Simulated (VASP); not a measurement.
VASP runs on Cr (bcc strained to an orthorhombic cell, one atom displaced, started in AFM order) share one base input (PBE GGA, plane waves, VASP's PBE PAW potentials (set 64)) and change the settings named in each case.

### INCAR
```
SYSTEM  =  Cr
PREC  =  Accurate; ENCUT  =  400; LREAL  =  .False.
LASPH  =  .True.
EDIFF  =  1E-6; NELM  =  100; ALGO  =  Normal
LMAXMIX  =  4
ISMEAR  =  1; SIGMA  =  0.1
GGA  =  PE
MAGMOM  =  1.5 -1.5
ISPIN  =  2
ISIF  =  2
LWAVE  =  .False.; LCHARG  =  .False.; LORBIT  =  10
```

### POSCAR
```
Cr
1
    2.8154870000     0.0000000000     0.0000000000
    0.0000000000     2.9264720000     0.0000000000
    0.0000000000     0.0000000000     2.8307900000
Cr
2
Direct
  0.0000000000   0.0000000000   0.0000000000
  0.5095430000   0.5000000000   0.5000000000
```

File KPOINTS:
```
Automatic mesh
0
Gamma
12 11 12
0 0 0
```

POTCAR, in this order: Cr_pv (PBE.64 set). Program: vasp_std.

| change | P (GPa) | electronic steps |
|---|---|---|
| base run | 0.28 | 16 |
| NBANDS = 13 | 0.25 | 17 |
| NBANDS = 14 | 0.25 | 17 |
| NBANDS = 20 | 0.27 | 16 |
| NBANDS = 32 | 0.26 | 16 |

The cell and atoms were held in this distorted geometry, so the pressure isn't that of ideal bcc Cr. The small differences in pressure show no steady trend with NBANDS and are best read as numerical scatter.
